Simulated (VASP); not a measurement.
# AsRu (rocksalt type) (Fm-3m) in VASP: notebook, part 2 of 2

VASP 6.6.1. Earlier steps stand in the parts before.

## Step 3: Relaxation of cell and atoms, PBEsol

This run uses another cell than the first one, of 16.08 Å³/atom.

The input, INCAR:

```
SYSTEM = AsRu
ALGO = Normal ; EDIFF = 1E-6
EDIFFG = -0.005 ; ENCUT = 600
GGA = PS ; IBRION = 2
ISIF = 3 ; ISMEAR = -1
LASPH = .TRUE. ; LCHARG = .FALSE.
LREAL = .FALSE. ; LWAVE = .FALSE.
NELM = 60 ; NSW = 60
PREC = Accurate ; SIGMA = 0.1
```

The input, KPOINTS:

```
k-points
0
G
  14 14 14
  0 0 0
```

The input, POSCAR:

```
AsRu
1.0
    0.0000000000      2.5239019917      2.5239019917
    2.5239019917      0.0000000000      2.5239019917
    2.5239019917      2.5239019917      0.0000000000
Ru As
1 1
Direct
    0.0000000000      0.0000000000      0.0000000000
    0.5000000000      0.5000000000      0.5000000000
```

Potentials or basis: VASP PAW PBE potentials, release 64 (Ru_pv, As).

Run with:

```
$ cat potpaw_PBE.64/Ru_pv/POTCAR potpaw_PBE.64/As/POTCAR > POTCAR
$ mpirun -np 1 vasp_std > vasp.out
```

OUTCAR:

```text
SYSTEM = AsRu
   EDIFF = 1E-6
   EDIFFG = -0.005
   ENCUT = 600
   GGA = PS
   IBRION = 2
   ISIF = 3
   ISMEAR = -1
   LASPH = .TRUE.
   LREAL = .FALSE.
   NELM = 60
   NSW = 60
   PREC = Accurate

 ion  position               nearest neighbor table
   1  0.000  0.000  0.000-   2 2.52   2 2.52   2 2.52   2 2.52   2 2.52   2 2.52
   2  0.500  0.500  0.500-   1 2.52   1 2.52   1 2.52   1 2.52   1 2.52   1 2.52

  LATTYP: Found a face centered cubic cell.
 ALAT       =     5.0478039834

  Lattice vectors:

 A1 = (   0.0000000000,   2.5239019917,   2.5239019917)
 A2 = (   2.5239019917,   0.0000000000,   2.5239019917)
 A3 = (   2.5239019917,   2.5239019917,   0.0000000000)

Analysis of symmetry for initial positions (statically):
=====================================================================
 Subroutine PRICEL returns:
 Original cell was already a primitive cell.

 Routine SETGRP: Setting up the symmetry group for a
 face centered cubic supercell.

 Subroutine GETGRP returns: Found 48 space group operations
 (whereof 48 operations were pure point group operations)
 out of a pool of 48 trial point group operations.

The static configuration has the point symmetry O_h .

Analysis of symmetry for dynamics (positions and initial velocities):
=====================================================================
 Subroutine PRICEL returns:
 Original cell was already a primitive cell.

 Routine SETGRP: Setting up the symmetry group for a
 face centered cubic supercell.

 Subroutine GETGRP returns: Found 48 space group operations
 (whereof 48 operations were pure point group operations)
 out of a pool of 48 trial point group operations.

The dynamic configuration has the point symmetry O_h .

 Subroutine INISYM returns: Found 48 space group operations
 (whereof 48 operations are pure point group operations),
 and found     1 'primitive' translations

----------------------------------------------------------------------------------------

                                     Primitive cell

  volume of cell :      32.1549

  direct lattice vectors                    reciprocal lattice vectors
     0.000000000  2.523901992  2.523901992    -0.198105949  0.198105949  0.198105949
     2.523901992  0.000000000  2.523901992     0.198105949 -0.198105949  0.198105949
     2.523901992  2.523901992  0.000000000     0.198105949  0.198105949 -0.198105949

  length of vectors
     3.569336427  3.569336427  3.569336427     0.343129569  0.343129569  0.343129569

  position of ions in fractional coordinates (direct lattice)
     0.000000000  0.000000000  0.000000000
     0.500000000  0.500000000  0.500000000

  ion indices of the primitive-cell ions
   primitive index   ion index
                 1           1
                 2           2

----------------------------------------------------------------------------------------

 KPOINTS: k-points

Automatic generation of k-mesh.
 Grid dimensions read from file:
 generate k-points for:   14   14   14

 Generating k-lattice:

  Cartesian coordinates                     Fractional coordinates (reciprocal lattice)
    -0.014150425  0.014150425  0.014150425     0.071428571  0.000000000  0.000000000
     0.014150425 -0.014150425  0.014150425     0.000000000  0.071428571  0.000000000
     0.014150425  0.014150425 -0.014150425     0.000000000  0.000000000  0.071428571

[... 51 lines left out ...]
   LNONCOLLINEAR =      F non collinear calculations
   LSORBIT =      F    spin-orbit coupling
   LASPH  =      T    aspherical Exc in radial PAW
   ENCUT  =  600.0 eV  44.10 Ry    6.64 a.u.   7.13  7.13  7.13*2*pi/ulx,y,z
   NELM   =     60;   NELMIN=  2; NELMDL= -5     # of ELM steps
   EDIFF  = 0.1E-05   stopping-criterion for ELM
   LREAL  =      F    real-space projection
   EDIFFG = -.5E-02   stopping-criterion for IOM
   NSW    =     60    number of steps for IOM
   IBRION =      2    ionic relax: 0-MD 1-quasi-New 2-CG
   NFREE  =      1    steps in history (QN), initial steepest desc. (CG)
   ISIF   =      3    stress and relaxation
   ISYM   =      2    0-nonsym 1-usesym 2-fastsym
   POTIM  = 0.5000    time-step for ionic-motion
   TEBEG  =    0.0;   TEEND  =   0.0 temperature during run
   PSTRESS=    0.0 pullay stress
   NELECT =      19.0000    total number of electrons
   NUPDOWN=      -1.0000    fix difference up-down
   EMIN   =  10.00;   EMAX   =-10.00  energy-range for DOS
   EFERMI =   0.00;   METHOD = LEGACY
   ISMEAR =    -1;   SIGMA  =   0.10  broadening in eV -4-tet -1-fermi 0-gaus
   EFERMI_NEDOS =   21; number of points for ismear=-14 and -15
   IALGO  =     38    algorithm
   IMIX   =      4    mixing-type and parameters
     AMIX     =   0.40;   BMIX     =  1.00
     AMIX_MAG =   1.60;   BMIX_MAG =  1.00
  volume/ion in A,a.u.               =      16.08       108.50
  Fermi-wavevector in a.u.,A,eV,Ry     =   1.373758  2.596026 25.677063  1.887211
  Thomas-Fermi vector in A             =   2.499246
   LORBIT       =      0    0 simple, 1 ext, 2 COOP (PROOUT), +10 PAW based schemes
   GGA     = PS    functional components
   LHFCALC =     F    Hartree Fock is set to
   AEXX    =    0.0000 exact exchange contribution
   IVDW    =     0    specifies the selected vdW correction
   LEPSILON=     F    determine dielectric tensor
   LRPA    =     F    only Hartree local field effects (RPA)
 conjugate gradient relaxation of ions
 non-spin polarized calculation
  energy-cutoff  :      600.00
  volume of cell :       32.15
 maximum number of plane-waves:      1090
 NGX is ok and might be reduce to    30
   NGX = 15   NGY = 15   NGZ = 15

--------------------------------------- Ionic step        1  -------------------------------------------

 number of electron      18.9999999 magnetization

 Free energy of the ion-electron system (eV)
  ---------------------------------------------------
  ext. energy  EPLUGINS =         0.00000000
  ---------------------------------------------------
  free energy    TOTEN  =       -14.62714347 eV

  energy without entropy =      -14.53129600  energy(sigma->0) =      -14.57921973

------------------------ aborting loop because EDIFF is reached ----------------------------------------

  FORCE on cell =-STRESS in cart. coord.  units (eV):
  Direction    XX          YY          ZZ          XY          YZ          ZX
  --------------------------------------------------------------------------------------
  -------------------------------------------------------------------------------------
  Total       -0.7550100     -0.7550100     -0.7550100      0.0000000      0.0000000     -0.0000000
  in kB      -37.6197442    -37.6197442    -37.6197442      0.0000000      0.0000000     -0.0000000
  external PRESSURE =     -37.6197442 kB  Pullay stress =       0.0000000 kB
[... 59 lines left out ...]
--------------------------------------- Ionic step        3  -------------------------------------------

 number of electron      18.9999998 magnetization

 Free energy of the ion-electron system (eV)
  ---------------------------------------------------
  ext. energy  EPLUGINS =         0.00000000
  ---------------------------------------------------
  free energy    TOTEN  =       -14.63540995 eV

  energy without entropy =      -14.54211961  energy(sigma->0) =      -14.58876478

 E-fermi :   9.3994     XC(G=0): -12.3926

 val. band max:        9.3902509124   @ k =  -0.2857   0.4286   0.1429
 cond. band min:       9.4018502856   @ k =   0.4286   0.0000   0.0000
 fundamental gap:      0.0115993731
 Fermi energy:         9.3994046632

 k-point     1 :       0.0000    0.0000    0.0000
  band No.  band energies     occupation
      1     -32.9489      2.00000
      2     -32.9489      2.00000
      3     -32.9489      2.00000
      4      -4.5683      2.00000
      5       6.9391      2.00000
      6       6.9391      2.00000
      7       6.9391      2.00000
      8       7.1906      2.00000
      9       7.1906      2.00000
     10      10.1274      0.00138
     11      10.1274      0.00138
     12      10.1274      0.00138
     13      15.9567      0.00000
[... 354 lines left out ...]
  band No.  band energies     occupation
      1     -32.9823      2.00000
      2     -32.9577      2.00000
      3     -32.9557      2.00000
      4      -3.4548      2.00000
      5       4.3509      2.00000
      6       5.6332      2.00000
      7       6.0184      2.00000
      8       7.1993      2.00000
      9       7.8408      2.00000
     10       9.6588      0.13907
     11      11.2948      0.00000
     12      12.7555      0.00000
     13      17.5573      0.00000

 [... further k-points ...]

------------------------ aborting loop because EDIFF is reached ----------------------------------------

  FORCE on cell =-STRESS in cart. coord.  units (eV):
  Direction    XX          YY          ZZ          XY          YZ          ZX
  --------------------------------------------------------------------------------------
  -------------------------------------------------------------------------------------
  Total       -0.0026845     -0.0026845     -0.0026845      0.0000000      0.0000000     -0.0000000
  in kB       -0.1366605     -0.1366605     -0.1366605      0.0000000      0.0000000     -0.0000000
  external PRESSURE =      -0.1366605 kB  Pullay stress =       0.0000000 kB
[... 17 lines left out ...]
  FREE ENERGIE OF THE ION-ELECTRON SYSTEM (eV)
  ---------------------------------------------------
  free  energy   TOTEN  =       -14.6354099487 eV

  energy  without entropy=      -14.5421196145  energy(sigma->0) =      -14.58876478

 reached required accuracy - stopping structural energy minimisation
```

OSZICAR:

```text
N       E                     dE             d eps       ncg     rms          rms(c)
DAV:   1     0.151154634600E+03    0.15115E+03   -0.11265E+04  2704   0.152E+03
DAV:   2    -0.109121104236E+02   -0.16207E+03   -0.15872E+03  3094   0.383E+02
[... 24 lines left out ...]
DAV:   1    -0.150178236011E+02   -0.40330E+00   -0.62469E+00  2719   0.336E+01    0.498E+00
DAV:   2    -0.147364762191E+02    0.28135E+00   -0.25129E+00  2734   0.185E+01    0.206E+00
DAV:   3    -0.146392222266E+02    0.97254E-01   -0.24888E-01  2719   0.568E+00    0.607E-01
DAV:   4    -0.146351683492E+02    0.40539E-02   -0.28800E-02  2799   0.134E+00    0.150E-01
DAV:   5    -0.146352780589E+02   -0.10971E-03   -0.76981E-04  3074   0.277E-01    0.113E-01
DAV:   6    -0.146354095203E+02   -0.13146E-03   -0.27105E-04  3064   0.142E-01    0.108E-02
DAV:   7    -0.146354099487E+02   -0.42845E-06   -0.80456E-06  3967   0.290E-02
   3 F= -.14635410E+02 E0= -.14588765E+02  d E =-.826648E-02
```

CONTCAR:

```text
AsRu
   1.00000000000000
     0.0000000000000000    2.5059200205404535    2.5059200205404535
     2.5059200205404535    0.0000000000000000    2.5059200205404535
     2.5059200205404535    2.5059200205404535   -0.0000000000000000
  Ru              As
     1     1
Direct
     0.0000000000000000    0.0000000000000000    0.0000000000000000
     0.5000000000000000    0.5000000000000000    0.5000000000000000

  0.00000000E+00  0.00000000E+00  0.00000000E+00
  0.00000000E+00  0.00000000E+00  0.00000000E+00
```

Wall time 80 s (1 thread of AMD EPYC 9R14 (Zen 4), shared host); peak memory 0.19 GiB.

What came out:

* Free energy: -14.6354 eV
* Relaxed volume: 15.74 Å³/atom
* Relaxed cell: a = 3.544 Å, b = 3.544 Å, c = 3.544 Å, α = 60.00°, β = 60.00°, γ = 60.00°
* Space group after relaxing (to 0.1 Å): Fm-3m (No. 225)
* Energy gained by relaxing: 4.1 meV/atom
* Ionic steps: 3
* Pressure after relaxing: 0.0 GPa
* Band gap on the k mesh: zero (an odd number of electrons rules out a gap without spin polarisation)

Step by step:
```
step  energy change (eV)  largest force (eV/Å)  pressure (GPa)  volume (Å³)
   1              0.0000                0.0000           -3.76        32.15
   2              0.0126                0.0000            6.67        30.43
   3             -0.0083                0.0000           -0.01        31.47
```

Final structure:
```yaml
crystal:
  lattice:
    - [0.00000, 2.50592, 2.50592]
    - [2.50592, 0.00000, 2.50592]
    - [2.50592, 2.50592, 0.00000]
  atoms:
    - { symbol: Ru, position: [0.00000, 0.00000, 0.00000] }
    - { symbol: As, position: [0.50000, 0.50000, 0.50000] }
```

Levels at points of the mesh, in eV from the Fermi level:
| k point | band 5 | band 6 | band 7 | band 8 | band 9 | band 10 | band 11 | band 12 | band 13 |
| --- | --- | --- | --- | --- | --- | --- | --- | --- | --- |
| (0.00, 0.00, 0.00) | -2.46 | -2.46 | -2.46 | -2.21 | -2.21 | 0.73 | 0.73 | 0.73 | 6.56 |
| (0.50, 0.00, 0.00) | -7.33 | -4.80 | -4.80 | -0.95 | -0.95 | 0.08 | 4.28 | 5.98 | 5.98 |
| (0.50, 0.50, 0.00) | -5.30 | -3.86 | -1.78 | -1.78 | -1.51 | -0.45 | -0.45 | 1.00 | 3.96 |

Caveat: the PAW data sets were made with another functional, which shifts forces and pressure a little.
